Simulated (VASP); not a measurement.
# Si37PO30 (an interface model) in VASP: single point with PBE

Aim: the single point of Si37PO30 (an interface model) with PBE.

Everything below comes from runs of VASP 6.6.1. Logs are shortened: lines on timing, memory, paths and dates and some standing lists are left out, and cuts for length are marked.

## (1) The crystal as given

The cell holds a interface, 68 atoms: a = 7.680 Å, b = 7.680 Å, c = 19.869 Å, α = 101.81°, β = 89.90°, γ = 90.00°.

The cell was built by a generator and needn't be a form met in nature.

## (2) Single point, PBE

INCAR reads:

```
SYSTEM = Si37PO30
PREC     = Accurate       ! precision mode
ENCUT    = 400            ! plane-wave cutoff, eV
EDIFF    = 1E-7           ! SCF threshold, eV
ISMEAR   = 0              ! smearing method
SIGMA    = 0.02           ! smearing width, eV
LREAL    = .FALSE.        ! projectors in reciprocal space
LASPH    = .TRUE.         ! aspherical terms in the spheres
NELM     = 80             ! most SCF steps
ALGO     = Fast           ! electronic algorithm
ISIF     = 2              ! what is computed and relaxed
LWAVE    = .FALSE.        ! write WAVECAR
LCHARG   = .FALSE.        ! write CHGCAR
GGA      = PE             ! functional
NBANDS   = 206            ! bands
NELECT   = 332
```

KPOINTS reads:

```
regular mesh
0
G
  2 2 1
  0 0 0
```

POSCAR reads:

```
Si37PO30
1.0
    7.6799969400      0.0000352300      0.0068515500
    0.0000352300      7.6795939000     -0.0789777700
    0.0173134200     -3.8655216700     19.4891854700
P Si O
1 37 30
Direct
    0.7487396100      0.4489364500      0.9321915400
    0.3279103400      0.2377303700      0.0250998800
    0.1709329600      0.7659116300      0.0197232600
    0.7291293000      0.2427706800      0.0057920900
    0.7856863000      0.7178535700      0.0081065800
    0.2509378100      0.5132896600      0.9386390900
    0.2465874400      0.0236059800      0.9273508900
    0.7650480600      0.9534853100      0.9405056400
    0.4984759300      0.4477038600      0.8653605300
    0.5071008600      0.9281282700      0.8694787800
    0.0017974500      0.4352757100      0.8652516800
    0.9954331200      0.9628122600      0.8583371900
    0.5029286600      0.6523039100      0.7915390500
    0.4924134600      0.1528522900      0.8010983400
    0.0050920500      0.6621046600      0.7992778300
    0.9892001300      0.1624827800      0.7852228900
    0.7604855800      0.6277524900      0.7251655300
    0.7288522800      0.1167650800      0.7226381300
    0.2454119600      0.6086149200      0.7247152700
    0.2545963700      0.1212912900      0.7240824600
    0.7465224200      0.8297287800      0.6480352900
    0.7462061500      0.3389420000      0.6591803800
    0.2479007600      0.8311261300      0.6604795200
    0.2520428100      0.3252213800      0.6474985800
    0.0125601000      0.8399046100      0.5864904600
    0.9850316200      0.2504935000      0.5864928300
    0.4824693800      0.7509492700      0.5856434300
    0.5138718300      0.3425979000      0.5840237600
    0.0188501800      0.2915567000      0.1225097000
    0.4868627000      0.7996969600      0.1216325200
    0.2476097000      0.5956491500      0.2108289500
    0.7481342100      0.0934448800      0.2077964900
    0.4991337900      0.3903045700      0.2971805800
    0.9979728400      0.8937148400      0.2975111900
    0.7485980600      0.6881079700      0.3853394100
    0.2482435300      0.1892618800      0.3854156600
    0.9993615200      0.4858237500      0.4733142700
    0.4979832900      0.9866406900      0.4729106700
    0.2759761700      0.4331614000      0.0109652900
    0.1282349700      0.9232121200      0.9795560200
    0.0843556000      0.4819673500      0.1692678500
    0.9085816600      0.1639267400      0.1646199200
    0.5880144000      0.9754037200      0.1654290200
    0.4103321900      0.6630906200      0.1680304300
    0.3426235500      0.4646694600      0.2548980900
    0.1541342100      0.7752197800      0.2543496700
    0.8448575400      0.9651497500      0.2526513100
    0.6510236800      0.2706393900      0.2515511100
    0.5965621600      0.5670839100      0.3411227100
    0.4046592900      0.2589216400      0.3416247800
    0.0925126200      0.0722371700      0.3417713100
    0.9021812800      0.7627191300      0.3417125900
    0.8412058900      0.5500745800      0.4283865600
    0.6543419100      0.8714785900      0.4279141600
    0.3385347800      0.0497878000      0.4283642400
    0.1577529800      0.3748262100      0.4280076600
    0.2035168300      0.2035857500      0.0891076300
    0.8830767900      0.3204993900      0.0622113200
    0.6317370500      0.7082239900      0.0653264900
    0.3147122200      0.8438503600      0.0793489100
    0.5365273900      0.2407143200      0.0457807200
    0.9760977400      0.7283683500      0.0498773600
    0.0631764200      0.6732325100      0.5221250300
    0.9357747800      0.3495961000      0.5221137900
    0.9998354000      0.0302031300      0.5580078900
    0.5657627600      0.1748044100      0.5201849300
    0.4320439400      0.8547804400      0.5229086700
    0.4955657800      0.5314481400      0.5549410500
```

Potentials or basis: VASP PAW PBE potentials, release 64 (P, Si, O).

On the command line:

```
$ cat potpaw_PBE.64/P/POTCAR potpaw_PBE.64/Si/POTCAR potpaw_PBE.64/O/POTCAR > POTCAR
$ mpirun -np 1 vasp_std > vasp.out
```

OUTCAR:

```text
SYSTEM = Si37PO30
   PREC = Accurate
   ENCUT = 400
   EDIFF = 1E-7
   ISMEAR = 0
   LREAL = .FALSE.
   LASPH = .TRUE.
   NELM = 80
   ISIF = 2
   GGA = PE
   NELECT = 332

 ion  position               nearest neighbor table
   1  0.749  0.449  0.932-   5 2.31   9 2.34  11 2.34   4 2.37
   2  0.328  0.238  0.025-  39 1.63  57 1.65  61 1.65   7 2.36  29 3.03   6 3.04   4 3.11
   3  0.171  0.766  0.020-  40 1.61  60 1.64  62 1.66   6 2.34   5 2.99   7 3.02  30 3.14
   4  0.729  0.243  0.006-  58 1.66  61 1.68   8 2.35   1 2.37   2 3.11
   5  0.786  0.718  0.008-  59 1.65  62 1.68   1 2.31   8 2.47   3 2.99
   6  0.251  0.513  0.939-  39 1.69   3 2.34   9 2.38  11 2.41   2 3.04
   7  0.247  0.024  0.927-  40 1.68  10 2.35   2 2.36  12 2.36   3 3.02
   8  0.765  0.953  0.941-   4 2.35  12 2.42  10 2.42   5 2.47
   9  0.498  0.448  0.865-   1 2.34  13 2.36  14 2.36   6 2.38
  10  0.507  0.928  0.869-   7 2.35  13 2.35  14 2.41   8 2.42
  11  0.002  0.435  0.865-   1 2.34  16 2.36  15 2.38   6 2.41
  12  0.995  0.963  0.858-  16 2.32   7 2.36  15 2.37   8 2.42
  13  0.503  0.652  0.792-  10 2.35   9 2.36  17 2.36  19 2.37
[... 11 lines left out ...]
  25  0.013  0.840  0.586-  63 1.66  65 1.67  23 2.34  21 2.39
  26  0.985  0.250  0.586-  64 1.66  65 1.67  22 2.35  24 2.39
  27  0.482  0.751  0.586-  67 1.66  68 1.67  23 2.33  21 2.39  28 3.14
  28  0.514  0.343  0.584-  66 1.66  68 1.67  22 2.33  24 2.39  27 3.14  38 3.15
  29  0.019  0.292  0.123-  58 1.64  41 1.64  42 1.65  57 1.65   2 3.03
  30  0.487  0.800  0.122-  59 1.63  60 1.64  44 1.64  43 1.64   3 3.14
  31  0.248  0.596  0.211-  45 1.64  46 1.64  41 1.65  44 1.65
  32  0.748  0.093  0.208-  48 1.64  47 1.64  42 1.65  43 1.65
  33  0.499  0.390  0.297-  45 1.64  49 1.64  48 1.64  50 1.64
  34  0.998  0.894  0.298-  46 1.64  47 1.64  52 1.64  51 1.64
  35  0.749  0.688  0.385-  49 1.63  52 1.63  54 1.65  53 1.65
  36  0.248  0.189  0.385-  50 1.63  51 1.64  55 1.65  56 1.65
  37  0.999  0.486  0.473-  63 1.64  64 1.64  56 1.64  53 1.64
  38  0.498  0.987  0.473-  67 1.64  66 1.64  54 1.64  55 1.64  28 3.15
  39  0.276  0.433  0.011-   2 1.63   6 1.69
  40  0.128  0.923  0.980-   3 1.61   7 1.68
  41  0.084  0.482  0.169-  29 1.64  31 1.65
  42  0.909  0.164  0.165-  29 1.65  32 1.65
  43  0.588  0.975  0.165-  30 1.64  32 1.65
  44  0.410  0.663  0.168-  30 1.64  31 1.65
[... 22 lines left out ...]
  67  0.432  0.855  0.523-  38 1.64  27 1.66
  68  0.496  0.531  0.555-  28 1.67  27 1.67

  LATTYP: Found a triclinic cell.
 ALAT       =    10.8611601543
 B/A-ratio  =     0.7071067812
 C/A-ratio  =     2.5016667510
 COS(alpha) =     0.0012764544
 COS(beta)  =     0.4946948501
 COS(gamma) =     0.7071067811

  Lattice vectors:

 A1 = (  -7.6800321700,  -7.6796291300,   0.0721262200)
 A2 = (  -7.6799969400,  -0.0000352300,  -0.0068515500)
 A3 = (  -0.0174191100, -19.1732600300, -19.2522521600)

Analysis of symmetry for initial positions (statically):
=====================================================================
 Subroutine PRICEL returns:
 Original cell was already a primitive cell.

 Routine SETGRP: Setting up the symmetry group for a
 triclinic supercell.

 Subroutine GETGRP returns: Found  1 space group operations
 (whereof  1 operations were pure point group operations)
 out of a pool of  2 trial point group operations.

The static configuration has the point symmetry C_1 .

Analysis of symmetry for dynamics (positions and initial velocities):
=====================================================================
 Subroutine PRICEL returns:
 Original cell was already a primitive cell.

 Routine SETGRP: Setting up the symmetry group for a
 triclinic supercell.

 Subroutine GETGRP returns: Found  1 space group operations
 (whereof  1 operations were pure point group operations)
 out of a pool of  2 trial point group operations.

The dynamic configuration has the point symmetry C_1 .

 Subroutine INISYM returns: Found  1 space group operations
 (whereof  1 operations are pure point group operations),
 and found     1 'primitive' translations
[... 169 lines left out ...]
    -0.000045872  0.000528762  0.051415424     0.000000000 -0.000000000  1.000000000

  Length of vectors
     0.065104270  0.066511578  0.051418163

  Shift w.r.t. Gamma in fractional coordinates (k-lattice)
     0.000000000  0.000000000  0.000000000

 Subroutine IBZKPT returns following result:
 ===========================================

 Found      4 irreducible k-points:

 Following reciprocal coordinates:
            Coordinates               Weight
  0.000000  0.000000  0.000000      1.000000
  0.500000  0.000000 -0.000000      1.000000
 -0.000000  0.500000  0.000000      1.000000
  0.500000  0.500000  0.000000      1.000000
   k-points           NKPTS =      4   k-points in BZ     NKDIM =      4   number of bands    NBANDS=    206
   number of dos      NEDOS =    301   number of ions     NIONS =     68
   total plane-waves  NPLWV = 350000
   dimension x,y,z NGX =    50 NGY =   50 NGZ =  140
   dimension x,y,z NGXF=   100 NGYF=  100 NGZF=  280
   ions per type =               1  37  30
   NGX,Y,Z   is equivalent  to a cutoff of  10.82, 10.82, 11.71 a.u.
   NGXF,Y,Z  is equivalent  to a cutoff of  21.65, 21.65, 23.43 a.u.
 SYSTEM =  Si37PO30
   PREC   = accura    normal or accurate (medium, high low for compatibility)
   ISTART =      0    job   : 0-new  1-cont  2-samecut
   ICHARG =      2    charge: 1-file 2-atom 10-const
   ISPIN  =      1    spin polarized calculation?
   LNONCOLLINEAR =      F non collinear calculations
   LSORBIT =      F    spin-orbit coupling
   LASPH  =      T    aspherical Exc in radial PAW
   ENCUT  =  400.0 eV  29.40 Ry    5.42 a.u.  12.52 12.52 32.40*2*pi/ulx,y,z
   NELM   =     80;   NELMIN=  2; NELMDL= -5     # of ELM steps
   EDIFF  = 0.1E-06   stopping-criterion for ELM
   LREAL  =      F    real-space projection
[... 7 lines left out ...]
   TEBEG  =    0.0;   TEEND  =   0.0 temperature during run
   PSTRESS=    0.0 pullay stress
   NELECT =     332.0000    total number of electrons
   NUPDOWN=      -1.0000    fix difference up-down
   EMIN   =  10.00;   EMAX   =-10.00  energy-range for DOS
   EFERMI =   0.00;   METHOD = LEGACY
   ISMEAR =     0;   SIGMA  =   0.02  broadening in eV -4-tet -1-fermi 0-gaus
   EFERMI_NEDOS =   21; number of points for ismear=-14 and -15
   IALGO  =     68    algorithm
   IMIX   =      4    mixing-type and parameters
     AMIX     =   0.40;   BMIX     =  1.00
     AMIX_MAG =   1.60;   BMIX_MAG =  1.00
  volume/ion in A,a.u.               =      16.87       113.84
  Fermi-wavevector in a.u.,A,eV,Ry     =   1.082893  2.046371 15.954972  1.172657
  Thomas-Fermi vector in A             =   2.218946
   LORBIT       =      0    0 simple, 1 ext, 2 COOP (PROOUT), +10 PAW based schemes
   GGA     = PE    functional components
   LHFCALC =     F    Hartree Fock is set to
   AEXX    =    0.0000 exact exchange contribution
   IVDW    =     0    specifies the selected vdW correction
   LEPSILON=     F    determine dielectric tensor
   LRPA    =     F    only Hartree local field effects (RPA)
 non-spin polarized calculation
 RMM-DIIS sequential band-by-band and
 Gauss-broadening in eV      SIGMA  =   0.02
  energy-cutoff  :      400.00
  volume of cell :     1147.11
 maximum number of plane-waves:     20859
   NGX = 25   NGY = 25   NGZ = 65

 number of electron     331.9999983 magnetization

 Free energy of the ion-electron system (eV)
  ---------------------------------------------------
  ext. energy  EPLUGINS =         0.00000000
  ---------------------------------------------------
  free energy    TOTEN  =      -475.74509633 eV

  energy without entropy =     -475.74509633  energy(sigma->0) =     -475.74509633

 E-fermi :   3.5909     XC(G=0):  -8.6533

 val. band max:        3.4539544310   @ k =   0.0000   0.0000   0.0000
 cond. band min:       4.2227803038   @ k =   0.0000   0.0000   0.0000
 fundamental gap:      0.7688258728
 Fermi energy:         3.5909425267

 k-point     1 :       0.0000    0.0000    0.0000
  band No.  band energies     occupation
      1     -17.8431      2.00000
      2     -17.6068      2.00000
      3     -17.4103      2.00000
      4     -17.2911      2.00000
      5     -17.1398      2.00000
      6     -17.1393      2.00000
[... 713 lines left out ...]
    177       6.2874      0.00000
    178       6.4750      0.00000
 [bands above 178 left out]

------------------------ aborting loop because EDIFF is reached ----------------------------------------

  FORCE on cell =-STRESS in cart. coord.  units (eV):
  Direction    XX          YY          ZZ          XY          YZ          ZX
  --------------------------------------------------------------------------------------
  -------------------------------------------------------------------------------------
  Total      -46.9240300    -39.2730168    -31.1777099     -0.2444999     -0.2308627     -0.0914303
  in kB      -65.5390296    -54.8528207    -43.5460647     -0.3414943     -0.3224472     -0.1277011
  external PRESSURE =     -54.6459717 kB  Pullay stress =       0.0000000 kB

 VOLUME and BASIS-vectors are now :
 -----------------------------------------------------------------------------
  energy-cutoff  :      400.00
  volume of cell :     1147.11
      direct lattice vectors                 reciprocal lattice vectors
     7.679996940  0.000035230  0.006851550     0.130208489 -0.000001791 -0.000116027
     0.000035230  7.679593900 -0.078977770    -0.000023687  0.130481371  0.025879941
     0.017313420 -3.865521670 19.489185470    -0.000045872  0.000528762  0.051415424

 POSITION                                       TOTAL-FORCE (eV/Angst)
 -----------------------------------------------------------------------------------
      5.76647     -0.15573     18.13733         0.031621      0.191795      0.207118
      2.51879      1.72866      0.47265        -0.438012     -0.198080      0.325853
      1.31313      5.80566      0.32507         0.416375      0.156816      0.317874
      5.59982      1.84202      0.09871         0.120544     -0.320569      1.079879
      6.03423      5.48152      0.10668        -0.105063      0.221642      0.923475
      1.94347      0.31354     18.25449        -0.028782     -0.022670      0.570344
[... 60 lines left out ...]
      3.32718      4.54307     10.12652        -0.017666     -0.265643      0.515309
      3.81557      1.93619     10.77677        -0.028815      0.053658      0.248229
 -----------------------------------------------------------------------------------
    total drift:                               -0.003236      0.002861     -0.001458

  FREE ENERGIE OF THE ION-ELECTRON SYSTEM (eV)
  ---------------------------------------------------
  free  energy   TOTEN  =      -475.7450963280 eV

  energy  without entropy=     -475.7450963280  energy(sigma->0) =     -475.74509633
```

It took 21 min on 1 thread of Intel Xeon 6975P-C (Granite Rapids), shared host; peak memory 0.98 GiB.

Results:

* Free energy: -475.7451 eV
* Largest force: 1.244 eV/Å
* Band gap on the k mesh: 0.77 eV, direct

Forces in eV/Å, atoms in the order of the input:
```
P    0.032  0.192  0.207
Si  -0.438 -0.198  0.326
Si   0.416  0.157  0.318
Si   0.121 -0.321  1.080
Si  -0.105  0.222  0.923
Si  -0.029 -0.023  0.570
Si   0.025  0.017  0.024
Si  -0.003  0.022 -0.445
Si   0.029 -0.136 -0.125
Si  -0.093 -0.025  0.042
Si   0.001  0.001 -0.141
Si   0.107 -0.031  0.043
Si   0.208  0.156  0.002
Si   0.178 -0.132  0.047
Si  -0.186  0.142  0.025
Si  -0.236 -0.139  0.025
Si   0.000 -0.057 -0.071
Si   0.010  0.054 -0.072
Si   0.007 -0.232  0.027
Si   0.024  0.205  0.038
Si  -0.007 -0.002  0.064
Si  -0.006  0.006  0.017
Si  -0.012  0.014  0.108
Si  -0.003  0.008  0.013
Si  -0.015 -0.040 -0.476
Si  -0.100  0.078 -0.395
Si   0.031  0.034 -0.474
Si   0.111 -0.093 -0.393
Si   0.192 -0.061  0.981
Si  -0.223  0.068  0.991
Si   0.002  0.007  0.547
Si   0.006  0.021  0.589
Si  -0.007  0.008  0.159
Si   0.012  0.003  0.164
Si  -0.001 -0.005 -0.256
Si  -0.003 -0.006 -0.257
Si  -0.013 -0.031 -0.671
Si   0.007  0.024 -0.673
O    0.020  0.189 -0.238
O   -0.093  0.005 -0.094
O   -0.141 -0.162 -0.359
O    0.136  0.187 -0.412
O   -0.131 -0.211 -0.417
O    0.161  0.160 -0.369
O   -0.066  0.081 -0.174
O    0.066 -0.086 -0.174
O   -0.073  0.091 -0.191
O    0.072 -0.099 -0.188
O    0.022 -0.002  0.025
O   -0.016  0.001  0.022
O    0.016  0.000  0.022
O   -0.021  0.001  0.023
O    0.114 -0.068  0.235
O   -0.118  0.071  0.235
O    0.110 -0.074  0.229
O   -0.108  0.077  0.229
O    0.168 -0.001 -0.376
O   -0.674  0.193 -0.995
O    0.664 -0.234 -1.026
O   -0.187 -0.038 -0.403
O    0.635  0.300 -0.444
O   -0.588 -0.305 -0.467
O    0.015  0.271  0.510
O    0.017 -0.227  0.457
O    0.028 -0.047  0.242
O   -0.020  0.233  0.453
O   -0.018 -0.266  0.515
O   -0.029  0.054  0.248
```

Caveat: the cell is charged against a uniform background, so pressure and absolute levels hang on convention; the cutoff is under 1.25 times the usual one of these potentials, so pressure, stress and relaxed cells hold a basis-set (Pulay) error. As with any semilocal functional, this PBE gap is likely too small.
